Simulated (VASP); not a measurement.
# Sr3Mg (Pm-3m) in VASP: a series of runs

Sr3Mg is run at these levels: PBEsol; tasks: single point, relaxation of cell and atoms.

Everything below comes from runs of VASP 6.6.1. Logs are shortened: lines on timing, memory, paths and dates and some standing lists are left out, and cuts for length are marked.

### 1 The cell of the first run

Symmetry: Pm-3m, No. 221, cubic system. Conventional cell: a = 5.526 Å, b = 5.526 Å, c = 5.526 Å, α = 90.00°, β = 90.00°, γ = 90.00°. Within 5.1 Å of Mg (site symmetry m-3m) lie 12 Sr at 3.91 Å. Within 5.1 Å of Sr (site symmetry 4/mmm) lie 4 Mg at 3.91 Å and 8 Sr at 3.91 Å.

### 2 Single point, PBEsol

File INCAR:

```
SYSTEM = Sr3Mg
ALGO = Normal
EDIFF = 1E-6
ENCUT = 520
GGA = PS
ISIF = 2
ISMEAR = -1
LASPH = .True.
LCHARG = .True.
LELF = .True.
LREAL = .False.
LVHAR = .True.
LWAVE = .False.
NBANDS = 24
NELM = 100
PREC = Accurate
SIGMA = 0.05
```

File KPOINTS:

```
k-points
0
Gamma
  5 5 5
  0 0 0
```

File POSCAR:

```
Sr3Mg
1.0
    5.5258583272      0.0000000000      0.0000000000
    0.0000000000      5.5258583272      0.0000000000
    0.0000000000      0.0000000000      5.5258583272
Mg Sr
1 3
Direct
    0.0000000000      0.0000000000      0.0000000000
    0.0000000000      0.5000000000      0.5000000000
    0.5000000000      0.0000000000      0.5000000000
    0.5000000000      0.5000000000      0.0000000000
```

Potentials or basis: VASP PAW PBE potentials, release 64 (Mg, Sr_sv).

The run is started by

```bash
$ cat potpaw_PBE.64/Mg/POTCAR potpaw_PBE.64/Sr_sv/POTCAR > POTCAR
$ mpirun -np 1 vasp_std > vasp.out
```

OUTCAR:

```text
SYSTEM = Sr3Mg
   EDIFF = 1E-6
   ENCUT = 520
   GGA = PS
   ISIF = 2
   ISMEAR = -1
   LASPH = .True.
   LREAL = .False.
   NELM = 100
   PREC = Accurate

 ion  position               nearest neighbor table
   1  0.000  0.000  0.000-   2 3.91   3 3.91   4 3.91   2 3.91   3 3.91   2 3.91   4 3.91   2 3.91
                             3 3.91   4 3.91   3 3.91   4 3.91
   2  0.000  0.500  0.500-   1 3.91   3 3.91   4 3.91   1 3.91   4 3.91   1 3.91   3 3.91   1 3.91
                             3 3.91   4 3.91   4 3.91   3 3.91
   3  0.500  0.000  0.500-   1 3.91   2 3.91   4 3.91   1 3.91   4 3.91   2 3.91   4 3.91   4 3.91
                             1 3.91   2 3.91   1 3.91   2 3.91
   4  0.500  0.500  0.000-   1 3.91   2 3.91   3 3.91   2 3.91   3 3.91   1 3.91   3 3.91   3 3.91
                             1 3.91   2 3.91   2 3.91   1 3.91

  LATTYP: Found a simple cubic cell.
 ALAT       =     5.5258583272

  Lattice vectors:

 A1 = (   5.5258583272,   0.0000000000,   0.0000000000)
 A2 = (   0.0000000000,   5.5258583272,   0.0000000000)
 A3 = (   0.0000000000,   0.0000000000,   5.5258583272)

Analysis of symmetry for initial positions (statically):
=====================================================================
 Subroutine PRICEL returns:
 Original cell was already a primitive cell.

 Routine SETGRP: Setting up the symmetry group for a
 simple cubic supercell.

 Subroutine GETGRP returns: Found 48 space group operations
 (whereof 48 operations were pure point group operations)
 out of a pool of 48 trial point group operations.

The static configuration has the point symmetry O_h .

Analysis of symmetry for dynamics (positions and initial velocities):
=====================================================================
 Subroutine PRICEL returns:
 Original cell was already a primitive cell.

 Routine SETGRP: Setting up the symmetry group for a
 simple cubic supercell.

 Subroutine GETGRP returns: Found 48 space group operations
 (whereof 48 operations were pure point group operations)
 out of a pool of 48 trial point group operations.

The dynamic configuration has the point symmetry O_h .

 Subroutine INISYM returns: Found 48 space group operations
 (whereof 48 operations are pure point group operations),
 and found     1 'primitive' translations

----------------------------------------------------------------------------------------

                                     Primitive cell

  volume of cell :     168.7327

  direct lattice vectors                    reciprocal lattice vectors
     5.525858327  0.000000000  0.000000000     0.180967361  0.000000000  0.000000000
     0.000000000  5.525858327  0.000000000     0.000000000  0.180967361  0.000000000
     0.000000000  0.000000000  5.525858327     0.000000000  0.000000000  0.180967361

  length of vectors
     5.525858327  5.525858327  5.525858327     0.180967361  0.180967361  0.180967361

  position of ions in fractional coordinates (direct lattice)
     0.000000000  0.000000000  0.000000000
     0.000000000  0.500000000  0.500000000
     0.500000000  0.000000000  0.500000000
     0.500000000  0.500000000  0.000000000

  ion indices of the primitive-cell ions
   primitive index   ion index
                 1           1
                 2           2
                 3           3
                 4           4

----------------------------------------------------------------------------------------

 KPOINTS: k-points

Automatic generation of k-mesh.
 Grid dimensions read from file:
 generate k-points for:    5    5    5

 Generating k-lattice:

  Cartesian coordinates                     Fractional coordinates (reciprocal lattice)
     0.036193472  0.000000000  0.000000000     0.200000000  0.000000000  0.000000000
     0.000000000  0.036193472  0.000000000     0.000000000  0.200000000  0.000000000
     0.000000000  0.000000000  0.036193472     0.000000000  0.000000000  0.200000000

  Length of vectors
     0.036193472  0.036193472  0.036193472

  Shift w.r.t. Gamma in fractional coordinates (k-lattice)
     0.000000000  0.000000000  0.000000000

 Subroutine IBZKPT returns following result:
 ===========================================

 Found     10 irreducible k-points:

 Following reciprocal coordinates:
            Coordinates               Weight
  0.000000  0.000000  0.000000      1.000000
  0.200000  0.000000  0.000000      6.000000
  0.400000  0.000000  0.000000      6.000000
  0.200000  0.200000  0.000000     12.000000
  0.400000  0.200000  0.000000     24.000000
  0.400000  0.400000  0.000000     12.000000
  0.200000  0.200000  0.200000      8.000000
  0.400000  0.200000  0.200000     24.000000
  0.400000  0.400000  0.200000     24.000000
  0.400000  0.400000  0.400000      8.000000
   k-points           NKPTS =     10   k-points in BZ     NKDIM =     10   number of bands    NBANDS=     24
   number of dos      NEDOS =    301   number of ions     NIONS =      4
   total plane-waves  NPLWV =  74088
   dimension x,y,z NGX =    42 NGY =   42 NGZ =   42
   dimension x,y,z NGXF=    84 NGYF=   84 NGZF=   84
   ions per type =               1   3
   NGX,Y,Z   is equivalent  to a cutoff of  12.64, 12.64, 12.64 a.u.
   NGXF,Y,Z  is equivalent  to a cutoff of  25.27, 25.27, 25.27 a.u.
 SYSTEM =  Sr3Mg
   PREC   = accura    normal or accurate (medium, high low for compatibility)
   ISTART =      0    job   : 0-new  1-cont  2-samecut
   ICHARG =      2    charge: 1-file 2-atom 10-const
   ISPIN  =      1    spin polarized calculation?
   LNONCOLLINEAR =      F non collinear calculations
   LSORBIT =      F    spin-orbit coupling
   LASPH  =      T    aspherical Exc in radial PAW
   ENCUT  =  520.0 eV  38.22 Ry    6.18 a.u.  10.27 10.27 10.27*2*pi/ulx,y,z
   NELM   =    100;   NELMIN=  2; NELMDL= -5     # of ELM steps
   EDIFF  = 0.1E-05   stopping-criterion for ELM
   LREAL  =      F    real-space projection
   EDIFFG = 0.1E-04   stopping-criterion for IOM
   NSW    =      0    number of steps for IOM
   IBRION =     -1    ionic relax: 0-MD 1-quasi-New 2-CG
   NFREE  =      0    steps in history (QN), initial steepest desc. (CG)
   ISIF   =      2    stress and relaxation
   ISYM   =      2    0-nonsym 1-usesym 2-fastsym
   POTIM  = 0.5000    time-step for ionic-motion
   TEBEG  =    0.0;   TEEND  =   0.0 temperature during run
   PSTRESS=    0.0 pullay stress
   NELECT =      32.0000    total number of electrons
   NUPDOWN=      -1.0000    fix difference up-down
   EMIN   =  10.00;   EMAX   =-10.00  energy-range for DOS
   EFERMI =   0.00;   METHOD = LEGACY
   ISMEAR =    -1;   SIGMA  =   0.05  broadening in eV -4-tet -1-fermi 0-gaus
   EFERMI_NEDOS =   21; number of points for ismear=-14 and -15
   IALGO  =     38    algorithm
   IMIX   =      4    mixing-type and parameters
     AMIX     =   0.40;   BMIX     =  1.00
     AMIX_MAG =   1.60;   BMIX_MAG =  1.00
  volume/ion in A,a.u.               =      42.18       284.67
  Fermi-wavevector in a.u.,A,eV,Ry     =   0.940571  1.777422 12.036727  0.884674
  Thomas-Fermi vector in A             =   2.067996
   LORBIT       =      0    0 simple, 1 ext, 2 COOP (PROOUT), +10 PAW based schemes
   GGA     = PS    functional components
   LHFCALC =     F    Hartree Fock is set to
   AEXX    =    0.0000 exact exchange contribution
   IVDW    =     0    specifies the selected vdW correction
   LEPSILON=     F    determine dielectric tensor
   LRPA    =     F    only Hartree local field effects (RPA)
 non-spin polarized calculation
  energy-cutoff  :      520.00
  volume of cell :      168.73
 maximum number of plane-waves:      4567
 NGX is ok and might be reduce to    42
   NGX = 21   NGY = 21   NGZ = 21

 number of electron      32.0000001 magnetization

 Free energy of the ion-electron system (eV)
  ---------------------------------------------------
  ext. energy  EPLUGINS =         0.00000000
  ---------------------------------------------------
  free energy    TOTEN  =        -7.13415415 eV

  energy without entropy =       -7.08094430  energy(sigma->0) =       -7.10754922

 E-fermi :   1.8647     XC(G=0):  -7.9409

 val. band max:        1.8550917264   @ k =   0.4000   0.2000   0.2000
 cond. band min:       1.9235934221   @ k =   0.4000   0.4000   0.2000
 fundamental gap:      0.0685016956
 Fermi energy:         1.8647148649

 k-point     1 :       0.0000    0.0000    0.0000
  band No.  band energies     occupation
      1     -34.2895      2.00000
      2     -34.2431      2.00000
      3     -34.2431      2.00000
      4     -16.4642      2.00000
      5     -16.4642      2.00000
      6     -16.4642      2.00000
[... 16 lines left out ...]
     23       5.4133      0.00000
     24       5.4133      0.00000

 k-point     2 :       0.2000    0.0000    0.0000
  band No.  band energies     occupation
      1     -34.2856      2.00000
      2     -34.2470      2.00000
      3     -34.2431      2.00000
      4     -16.4474      2.00000
      5     -16.4474      2.00000
      6     -16.4377      2.00000
[... 16 lines left out ...]
     23       5.0650      0.00000
     24       5.4600      0.00000

 k-point     3 :       0.4000    0.0000    0.0000
  band No.  band energies     occupation
      1     -34.2765      2.00000
      2     -34.2560      2.00000
      3     -34.2430      2.00000
      4     -16.4126      2.00000
      5     -16.4126      2.00000
      6     -16.3653      2.00000
[... 16 lines left out ...]
     23       4.2529      0.00000
     24       4.4895      0.00000
[... 136 lines left out ...]
 k-point     9 :       0.4000    0.4000    0.2000
  band No.  band energies     occupation
      1     -34.2647      2.00000
      2     -34.2569      2.00000
      3     -34.2536      2.00000
      4     -16.5020      2.00000
      5     -16.4184      2.00000
      6     -16.3709      2.00000
[... 16 lines left out ...]
     23       4.5727      0.00000
     24       4.9864      0.00000

 k-point    10 :       0.4000    0.4000    0.4000
  band No.  band energies     occupation
      1     -34.2613      2.00000
      2     -34.2569      2.00000
      3     -34.2569      2.00000
      4     -16.5561      2.00000
      5     -16.4197      2.00000
      6     -16.4172      2.00000
[... 16 lines left out ...]
     23       4.5871      0.00000
     24       4.8950      0.00000

------------------------ aborting loop because EDIFF is reached ----------------------------------------

  FORCE on cell =-STRESS in cart. coord.  units (eV):
  Direction    XX          YY          ZZ          XY          YZ          ZX
  --------------------------------------------------------------------------------------
  -------------------------------------------------------------------------------------
  Total        0.3874904      0.3874904      0.3874904     -0.0000000     -0.0000000     -0.0000000
  in kB        3.6793596      3.6793596      3.6793596     -0.0000000     -0.0000000     -0.0000000
  external PRESSURE =       3.6793596 kB  Pullay stress =       0.0000000 kB

 VOLUME and BASIS-vectors are now :
 -----------------------------------------------------------------------------
  energy-cutoff  :      520.00
  volume of cell :      168.73
      direct lattice vectors                 reciprocal lattice vectors
     5.525858327  0.000000000  0.000000000     0.180967361  0.000000000  0.000000000
     0.000000000  5.525858327  0.000000000     0.000000000  0.180967361  0.000000000
     0.000000000  0.000000000  5.525858327     0.000000000  0.000000000  0.180967361

 POSITION                                       TOTAL-FORCE (eV/Angst)
 -----------------------------------------------------------------------------------
      0.00000      0.00000      0.00000         0.000000      0.000000      0.000000
      0.00000      2.76293      2.76293         0.000000      0.000000      0.000000
      2.76293      0.00000      2.76293         0.000000      0.000000      0.000000
      2.76293      2.76293      0.00000         0.000000      0.000000      0.000000
 -----------------------------------------------------------------------------------
    total drift:                                0.000000     -0.000000     -0.000000

  FREE ENERGIE OF THE ION-ELECTRON SYSTEM (eV)
  ---------------------------------------------------
  free  energy   TOTEN  =        -7.1341541538 eV

  energy  without entropy=       -7.0809442961  energy(sigma->0) =       -7.10754922
```

Wall time 61 s (1 thread of Intel Xeon Platinum 8375C at 2.90GHz (Ice Lake), shared host); peak memory 0.26 GiB.

What came out:

* Free energy: -7.1342 eV
* Pressure: 0.4 GPa
* Band gap on the k mesh: zero (band 16 reaches 2.20 eV, above the bottom of band 17 at 1.86 eV)

Caveat: the PAW data sets were made with another functional, which shifts forces and pressure a little.

[end of part 1 of 2]
